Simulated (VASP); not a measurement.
Consider the following.

```
HgSe
1.0
    0.00000     3.09633     3.09633
    3.09633     0.00000     3.09633
    3.09633     3.09633     0.00000
Hg Se
1 1
Direct
  0.99753   0.00245   0.99901
  0.75247   0.74755   0.75099
```

Level of theory: PBE GGA, VASP's PBE PAW potentials (set 64) (plane waves; VASP 6.6.1). Numerical set-up: 300 eV cut-off, 6×6×6 Γ-centred mesh, Gaussian smearing of 0.10 eV, potentials Hg Se.

Task: Give the stress tensor in GPa (positive for a compressed cell).

Result: 
```
 1.49  -0.01   0.27
-0.01   1.48  -0.12
 0.27  -0.12   1.49
```
The pressure is its mean diagonal, 1.49 GPa.

The structure comes from a computed database's HgSe entry; how it stands against other phases isn't given here. The cell was not relaxed at this level, atoms are displaced from their ideal sites.
